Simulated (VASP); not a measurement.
# Si8GeSb3S2 in VASP: a series of runs

Runs on Si8GeSb3S2. Level: PBE+D3(BJ). Tasks: molecular dynamics.

Everything below comes from runs of VASP 6.6.1. Logs are shortened: lines on timing, memory, paths and dates and some standing lists are left out, and cuts for length are marked.

## Step 1: The cell of the first run

The cell holds an amorphous packing of atoms, 14 atoms: a = 6.985 Å, b = 6.848 Å, c = 7.102 Å, α = 93.62°, β = 90.10°, γ = 90.67°.

## Step 2: Molecular dynamics, PBE+D3(BJ)

File INCAR:

```
SYSTEM = Si8GeSb3S2
  PREC = Accurate
  ENCUT = 520
  EDIFF = 1E-5
  ISMEAR = -1
  SIGMA = 0.1181
  LREAL = .False.
  LASPH = .True.
  NELM = 80
  ALGO = Normal
  ISIF = 2
  LWAVE = .False.
  LCHARG = .False.
  GGA = PE
  IVDW = 12
  ISYM = 0
  IBRION = 0
  NSW = 40
  POTIM = 3.0
  TEBEG = 1370.0
  TEEND = 1370.0
  NELMIN = 4
  RANDOM_SEED = 33355 0 0
  MDALGO = 3
  LANGEVIN_GAMMA = 30 30 30 30
```

File KPOINTS:

```
Automatic mesh
0
Gamma
  1 1 1
  0.25 0.25 0.25
```

File POSCAR:

```
Si8GeSb3S2
1.0
    6.9844320000     -0.0408370000     -0.0068710000
   -0.0408370000      6.8442120000     -0.2202700000
   -0.0068710000     -0.2202700000      7.0988770000
Ge S Sb Si
1 2 3 8
Direct
    0.4519784335      0.4929580381      0.7408718452
    0.6254884997      0.6560226382      0.4409390679
    0.3061945835      0.4495082938      0.1849392152
    0.9994215713      0.3336463544      0.5502345371
    0.1393100072      0.0970920309      0.0828863775
    0.9187989670      0.9060312793      0.3177358267
    0.3195857541      0.8026531356      0.2861281676
    0.5658323023      0.8169831430      0.0445694111
    0.1212392759      0.7574852772      0.6342698378
    0.7198885714      0.1329652718      0.1389215650
    0.4591023704      0.1811724161      0.4922543742
    0.7364282071      0.8648258835      0.6971343357
    0.3329901035      0.0072596142      0.7663918485
    0.7717261229      0.5269870188      0.0296730821
```

Potentials or basis: VASP PAW PBE potentials, release 64 (Ge_d, S, Sb, Si).

Started as:

```sh
$ cat potpaw_PBE.64/Ge_d/POTCAR potpaw_PBE.64/S/POTCAR potpaw_PBE.64/Sb/POTCAR potpaw_PBE.64/Si/POTCAR > POTCAR
$ mpirun -np 1 vasp_std > vasp.out
```

OUTCAR:

```text
SYSTEM = Si8GeSb3S2
   PREC = Accurate
   ENCUT = 520
   EDIFF = 1E-5
   ISMEAR = -1
   LREAL = .False.
   LASPH = .True.
   NELM = 80
   ISIF = 2
   GGA = PE
   IVDW = 12
   ISYM = 0
   IBRION = 0
   NSW = 40
   POTIM = 3.0
   TEBEG = 1370.0
   NELMIN = 4
 IVDW          = 12

 ion  position               nearest neighbor table
   1  0.452  0.493  0.741-  11 2.68   2 2.74  14 3.03
   2  0.625  0.656  0.441-  12 2.37   7 2.64   1 2.74   6 2.83
   3  0.306  0.450  0.185-   7 2.48   5 2.72
   4  0.999  0.334  0.550-   9 3.04   6 3.31  11 3.41   5 3.74
   5  0.139  0.097  0.083-   6 2.67  13 2.67   3 2.72   7 2.86  10 2.97   4 3.74
   6  0.919  0.906  0.318-  10 2.50   5 2.67   2 2.83   9 2.90   7 2.90  12 3.01   8 3.16   4 3.31
                            14 3.35
   7  0.320  0.803  0.286-   8 2.44   3 2.48   2 2.64   5 2.86   9 2.87   6 2.90  11 3.04
   8  0.566  0.817  0.045-   7 2.44  10 2.46  14 2.46  12 2.78  13 2.93   6 3.16
   9  0.121  0.757  0.634-  13 2.39  12 2.82   7 2.87   6 2.90   4 3.04
  10  0.720  0.133  0.139-   8 2.46   6 2.50  14 2.87   5 2.97  11 3.11
  11  0.459  0.181  0.492-  13 2.50   1 2.68   7 3.04  10 3.11   4 3.41
  12  0.736  0.865  0.697-   2 2.37   8 2.78   9 2.82   6 3.01  13 3.02
  13  0.333  0.007  0.766-   9 2.39  11 2.50   5 2.67   8 2.93  12 3.02
  14  0.772  0.527  0.030-   8 2.46  10 2.87   1 3.03   6 3.35

IMPORTANT INFORMATION: All symmetrisations will be switched off!
NOSYMM: (Re-)initialisation of all symmetry stuff for point group C_1.

----------------------------------------------------------------------------------------

                                     Primitive cell

  volume of cell :     338.9960

  direct lattice vectors                    reciprocal lattice vectors
     6.984432000 -0.040837000 -0.006871000     0.143180754  0.000859628  0.000165258
    -0.040837000  6.844212000 -0.220270000     0.000859628  0.146260071  0.004539114
    -0.006871000 -0.220270000  7.098877000     0.000165258  0.004539114  0.141008355

  length of vectors
     6.984554763  6.847877367  7.102296864     0.143183430  0.146333014  0.141081491

  position of ions in fractional coordinates (direct lattice)
     0.451978434  0.492958038  0.740871845
     0.625488500  0.656022638  0.440939068
     0.306194584  0.449508294  0.184939215
     0.999421571  0.333646354  0.550234537
     0.139310007  0.097092031  0.082886378
     0.918798967  0.906031279  0.317735827
     0.319585754  0.802653136  0.286128168
     0.565832302  0.816983143  0.044569411
     0.121239276  0.757485277  0.634269838
     0.719888571  0.132965272  0.138921565
     0.459102370  0.181172416  0.492254374
     0.736428207  0.864825884  0.697134336
     0.332990104  0.007259614  0.766391848
     0.771726123  0.526987019  0.029673082

  ion indices of the primitive-cell ions
   primitive index   ion index
                 1           1
                 2           2
                 3           3
[... 62 lines left out ...]
   NSW    =     40    number of steps for IOM
   IBRION =      0    ionic relax: 0-MD 1-quasi-New 2-CG
   NFREE  =      0    steps in history (QN), initial steepest desc. (CG)
   ISIF   =      2    stress and relaxation
   ISYM   =      0    0-nonsym 1-usesym 2-fastsym
   POTIM  = 3.0000    time-step for ionic-motion
   TEBEG  = 1370.0;   TEEND  =1370.0 temperature during run
   PSTRESS=    0.0 pullay stress
   NELECT =      73.0000    total number of electrons
   NUPDOWN=      -1.0000    fix difference up-down
   EMIN   =  10.00;   EMAX   =-10.00  energy-range for DOS
   EFERMI =   0.00;   METHOD = LEGACY
   ISMEAR =    -1;   SIGMA  =   0.12  broadening in eV -4-tet -1-fermi 0-gaus
   EFERMI_NEDOS =   21; number of points for ismear=-14 and -15
   IALGO  =     38    algorithm
   IMIX   =      4    mixing-type and parameters
     AMIX     =   0.40;   BMIX     =  1.00
     AMIX_MAG =   1.60;   BMIX_MAG =  1.00
  volume/ion in A,a.u.               =      24.21       163.40
  Fermi-wavevector in a.u.,A,eV,Ry     =   0.981260  1.854313 13.100668  0.962872
  Thomas-Fermi vector in A             =   2.112253
   LORBIT       =      0    0 simple, 1 ext, 2 COOP (PROOUT), +10 PAW based schemes
   GGA     = PE    functional components
   LHFCALC =     F    Hartree Fock is set to
   AEXX    =    0.0000 exact exchange contribution
   IVDW    =    12    specifies the selected vdW correction
   LEPSILON=     F    determine dielectric tensor
   LRPA    =     F    only Hartree local field effects (RPA)
 molecular dynamics for ions
 non-spin polarized calculation
  energy-cutoff  :      520.00
  volume of cell :      339.00
 maximum number of plane-waves:      9138
 NGX is ok and might be reduce to    54
   NGX = 25   NGY = 25   NGZ = 27

--------------------------------------- Ionic step        1  -------------------------------------------

 number of electron      73.0000010 magnetization

 Free energy of the ion-electron system (eV)
  ---------------------------------------------------
  ext. energy  EPLUGINS =         0.00000000
  ---------------------------------------------------
  free energy    TOTEN  =       -60.03478158 eV

  energy without entropy =      -59.68730894  energy(sigma->0) =      -59.86104526

------------------------ aborting loop because EDIFF is reached ----------------------------------------

 Edisp (eV)   -5.17031

 E8    (eV) :    -2.1840
[... 167 lines left out ...]
  ENERGY OF THE ELECTRON-ION-THERMOSTAT SYSTEM (eV)
  ---------------------------------------------------
% ion-electron   TOTEN  =       -65.421755  see above
  kinetic energy EKIN   =         2.490878
  kin. lattice  EKIN_LAT=         0.000000  (temperature 1376.44 K)
  nose potential ES     =         0.000000
  nose kinetic   EPS    =         0.000000
  ---------------------------------------------------
  total energy   ETOTAL =       -62.930876 eV

[... ionic steps 4 to 37 ...]

--------------------------------------- Ionic step       38  -------------------------------------------

 number of electron      73.0000014 magnetization

------------------------ aborting loop because EDIFF is reached ----------------------------------------
[... 119 lines left out ...]
--------------------------------------- Ionic step       40  -------------------------------------------

 number of electron      73.0000000 magnetization

 Free energy of the ion-electron system (eV)
  ---------------------------------------------------
  ext. energy  EPLUGINS =         0.00000000
  ---------------------------------------------------
  free energy    TOTEN  =       -61.64703465 eV

  energy without entropy =      -61.40098503  energy(sigma->0) =      -61.52400984

 E-fermi :   5.2564     XC(G=0):  -9.3286

 val. band max:        4.8463382918   @ k =   0.2500   0.2500   0.2500
 cond. band min:       5.2623688102   @ k =   0.2500   0.2500   0.2500
 fundamental gap:      0.4160305183
 Fermi energy:         5.2564250056

 k-point     1 :       0.2500    0.2500    0.2500
  band No.  band energies     occupation
      1     -19.4810      2.00000
      2     -19.4561      2.00000
      3     -19.3988      2.00000
      4     -19.3856      2.00000
      5     -19.3601      2.00000
      6      -8.6146      2.00000
[... 87 lines left out ...]
  ENERGY OF THE ELECTRON-ION-THERMOSTAT SYSTEM (eV)
  ---------------------------------------------------
% ion-electron   TOTEN  =       -66.671021  see above
  kinetic energy EKIN   =         2.838890
  kin. lattice  EKIN_LAT=         0.000000  (temperature 1568.75 K)
  nose potential ES     =         0.000000
  nose kinetic   EPS    =         0.000000
  ---------------------------------------------------
  total energy   ETOTAL =       -63.832130 eV
```

OSZICAR:

```text
N       E                     dE             d eps       ncg     rms          rms(c)
DAV:   1     0.513017920490E+03    0.51302E+03   -0.27167E+04    96   0.174E+03
DAV:   2     0.345857160675E+02   -0.47843E+03   -0.46499E+03    88   0.396E+02
[... 326 lines left out ...]
DAV:   2    -0.616474048502E+02   -0.15821E-01   -0.17018E-01    96   0.162E+00    0.386E-01
DAV:   3    -0.616473401558E+02    0.64694E-04   -0.48833E-03   116   0.416E-01    0.269E-01
DAV:   4    -0.616470547286E+02    0.28543E-03   -0.86597E-04   104   0.121E-01    0.168E-01
DAV:   5    -0.616470290198E+02    0.25709E-04   -0.32642E-04   104   0.675E-02    0.959E-02
DAV:   6    -0.616470346453E+02   -0.56255E-05   -0.74604E-05    96   0.335E-02
     40 T=  1569. E= -.63832130E+02 F= -.66671021E+02 E0= -.66547996E+02  EK= 0.28389E+01 SP= 0.00E+00 SK= 0.00E+00
```

CONTCAR:

```text
Si8GeSb3S2
   1.00000000000000
     6.9844320000000000   -0.0408370000000000   -0.0068710000000000
    -0.0408370000000000    6.8442119999999997   -0.2202700000000000
    -0.0068710000000000   -0.2202700000000000    7.0988769999999999
  Ge              S               Sb              Si
     1     2     3     8
Direct
     0.5071838284783136    0.4976440197612667    0.7702798253953986
     0.6148210935637930    0.6289433864805569    0.4890642747513544
[... 27 lines left out ...]

           1
   3.00000000000000
  0.10000000E+01  0.00000000E+00  0.00000000E+00  0.00000000E+00
  0.50644105E+00  0.50008353E+00  0.77102514E+00
  0.61917999E+00  0.62698073E+00  0.49014232E+00
  0.23992961E+00  0.47267681E+00  0.15807257E+00
  0.42141086E-01  0.33684172E+00  0.55476233E+00
  0.19599595E+00  0.11410473E+00  0.63362560E-01
  0.90172899E+00  0.91794381E+00  0.32756794E+00
[... 34 lines left out ...]
  0.00000000E+00  0.00000000E+00  0.00000000E+00
  0.00000000E+00  0.00000000E+00  0.00000000E+00
```

Run time: 14 min. Hardware: 1 thread of Intel Xeon Platinum 8259CL at 2.50GHz (Skylake/Cascade Lake), shared host; peak memory 0.46 GiB.

What came out:

```yaml
Dispersion_energy_per_atom: -0.359 eV
```

The path:
```tsv
step	potential energy change (eV)	largest force (eV/Å)	pressure (GPa)	volume (Å³)	temperature (K)
1	0.0000	2.9990	-4.55	339.00	1314
2	-0.1289	2.8321	-4.57	339.00	1297
3	-0.2167	2.7547	-4.50	339.00	1376
4	-0.3069	2.6571	-4.41	339.00	1430
5	-0.3693	2.5584	-4.11	339.00	1414
6	-0.4189	2.5209	-3.70	339.00	1391
7	-0.4130	2.4234	-3.75	339.00	1431
8	-0.4279	2.2999	-4.11	339.00	1391
9	-0.4305	2.1976	-4.27	339.00	1345
10	-0.4615	2.1471	-4.35	339.00	1436
11	-0.5110	2.0068	-4.45	339.00	1551
12	-0.5334	1.9299	-4.46	339.00	1559
13	-0.5834	1.8161	-4.53	339.00	1570
14	-0.6041	1.7892	-4.46	339.00	1429
15	-0.6241	2.0844	-4.49	339.00	1329
16	-0.7039	2.3393	-4.45	339.00	1370
17	-0.7792	2.6484	-4.38	339.00	1306
18	-0.8389	2.9450	-4.24	339.00	1168
19	-0.9408	2.8902	-4.20	339.00	1163
20	-1.0658	2.6293	-4.17	339.00	1219
21	-1.2026	2.2437	-4.11	339.00	1362
22	-1.3187	1.8692	-4.03	339.00	1583
23	-1.4120	1.5364	-4.12	339.00	1467
24	-1.4122	1.5002	-4.24	339.00	1363
25	-1.4222	1.7116	-4.31	339.00	1266
26	-1.4115	1.8471	-4.22	339.00	1192
27	-1.3956	1.8674	-4.07	339.00	1173
28	-1.3791	1.8014	-3.90	339.00	986
29	-1.3431	1.8274	-3.75	339.00	803
30	-1.3046	1.8737	-3.57	339.00	762
31	-1.3023	1.9850	-3.41	339.00	753
32	-1.3106	2.1139	-3.32	339.00	777
33	-1.3224	2.2272	-3.35	339.00	1022
34	-1.3406	2.4161	-3.34	339.00	1158
35	-1.3760	2.4857	-3.44	339.00	1325
36	-1.4373	2.2487	-3.71	339.00	1423
37	-1.4921	2.0190	-3.99	339.00	1595
38	-1.5464	1.8035	-4.29	339.00	1663
39	-1.5625	1.7733	-4.40	339.00	1604
40	-1.4659	2.4644	-4.26	339.00	1569
```

Caveat: the k points lie up to 0.92 Å⁻¹ apart; spin-orbit coupling is left out, which moves the levels of the heavy elements.

## Step 3: Molecular dynamics, PBE+D3(BJ)

File INCAR:

```
SYSTEM = Si8GeSb3S2
PREC     = Accurate       ! precision mode
ENCUT    = 520            ! plane-wave cutoff, eV
EDIFF    = 1E-5           ! SCF threshold, eV
ISMEAR   = -1             ! smearing method
SIGMA    = 0.0655         ! smearing width, eV
LREAL    = .FALSE.        ! projectors in reciprocal space
LASPH    = .TRUE.         ! aspherical terms in the spheres
NELM     = 80             ! most SCF steps
ALGO     = Normal         ! electronic algorithm
ISIF     = 2              ! what is computed and relaxed
LWAVE    = .FALSE.        ! write WAVECAR
LCHARG   = .FALSE.        ! write CHGCAR
GGA      = PE             ! functional
IVDW     = 12             ! dispersion correction
ISYM     = 0            
IBRION   = 0              ! ionic algorithm
NSW      = 40             ! ionic steps
POTIM    = 3.0            ! step
TEBEG    = 760.0        
TEEND    = 760.0        
NELMIN   = 4            
RANDOM_SEED= 33357 0 0    
MDALGO   = 3            
LANGEVIN_GAMMA= 30 30 30 30
```

KPOINTS is that of step 2.

File POSCAR:

```
Si8GeSb3S2
1.0
    6.9844320000     -0.0408370000     -0.0068710000
   -0.0408370000      6.8442120000     -0.2202700000
   -0.0068710000     -0.2202700000      7.0988770000
Ge S Sb Si
1 2 3 8
Direct
    0.4237555177      0.5220821118      0.7270691500
    0.6648073076      0.4960462899      0.4594686210
    0.2154926138      0.6343291333      0.2323783488
    0.0642582102      0.2706707428      0.5898548698
    0.1143437012      0.3244822830      0.0380302115
    0.9351588664      0.9591099094      0.1643079107
    0.2021756299      0.7528952300      0.5532445492
    0.4683368949      0.8151603232      0.0825034815
    0.8661710868      0.6967919898      0.6263743138
    0.4955045660      0.1431810994      0.1566799552
    0.4728100670      0.9889236963      0.4958559291
    0.7912846535      0.0461811077      0.5192582011
    0.3295908746      0.9658212645      0.8013532765
    0.7768672676      0.6256587852      0.0235963675
```

Potentials or basis: VASP PAW PBE potentials, release 64 (Ge_d, S, Sb, Si).

Started as:

```sh
$ cat potpaw_PBE.64/Ge_d/POTCAR potpaw_PBE.64/S/POTCAR potpaw_PBE.64/Sb/POTCAR potpaw_PBE.64/Si/POTCAR > POTCAR
$ mpirun -np 1 vasp_std > vasp.out
```

Wall time 15 min (1 thread of Intel Xeon Platinum 8259CL at 2.50GHz (Skylake/Cascade Lake), shared host); peak memory 0.46 GiB.

Results (log left out):

```yaml
Dispersion_energy_per_atom: -0.345 eV
```

Step by step:
```csv
step,potential energy change (eV),largest force (eV/Å),pressure (GPa),volume (Å³),temperature (K)
1,0.0000,2.1149,-3.79,339.00,713
2,-0.0714,1.8819,-3.86,339.00,700
3,-0.1296,1.9005,-3.87,339.00,678
4,-0.1796,1.7759,-3.78,339.00,662
5,-0.2597,1.6383,-3.77,339.00,770
6,-0.3289,1.4880,-3.71,339.00,869
7,-0.4022,1.4497,-3.69,339.00,902
8,-0.5077,1.3400,-3.78,339.00,1007
9,-0.6033,1.1582,-3.86,339.00,977
10,-0.6466,1.0732,-3.82,339.00,883
11,-0.6926,1.1065,-3.80,339.00,841
12,-0.7245,1.2166,-3.81,339.00,816
13,-0.7729,1.2827,-3.69,339.00,867
14,-0.8623,1.1915,-3.47,339.00,983
15,-0.9041,1.1110,-3.27,339.00,1027
16,-0.9227,1.1542,-3.03,339.00,1075
17,-0.9024,1.4373,-2.84,339.00,1187
18,-0.8427,1.8525,-2.54,339.00,1127
19,-0.8107,2.0040,-2.39,339.00,1054
20,-0.7718,2.0405,-2.32,339.00,973
21,-0.7312,1.9879,-2.24,339.00,906
22,-0.7362,1.6716,-2.34,339.00,821
23,-0.7271,1.7029,-2.54,339.00,676
24,-0.6938,1.8006,-2.57,339.00,657
25,-0.6746,1.8737,-2.74,339.00,747
26,-0.6811,1.8358,-2.88,339.00,784
27,-0.6669,1.7830,-3.13,339.00,737
28,-0.6478,1.7213,-3.37,339.00,668
29,-0.6140,1.7435,-3.44,339.00,615
30,-0.5750,1.7637,-3.50,339.00,528
31,-0.5708,1.7322,-3.63,339.00,556
32,-0.5699,1.6356,-3.77,339.00,546
33,-0.5421,1.6074,-3.97,339.00,470
34,-0.5344,1.6605,-4.13,339.00,457
35,-0.5104,1.7190,-4.17,339.00,504
36,-0.5183,1.7553,-4.16,339.00,520
37,-0.5348,1.7607,-4.17,339.00,565
38,-0.5456,1.7085,-4.12,339.00,611
39,-0.5379,1.6473,-3.99,339.00,596
40,-0.5552,1.4623,-3.89,339.00,625
```

Caveat: the k points lie up to 0.92 Å⁻¹ apart; spin-orbit coupling is left out, which moves the levels of the heavy elements.

(Part 1 of 2 ends here.)
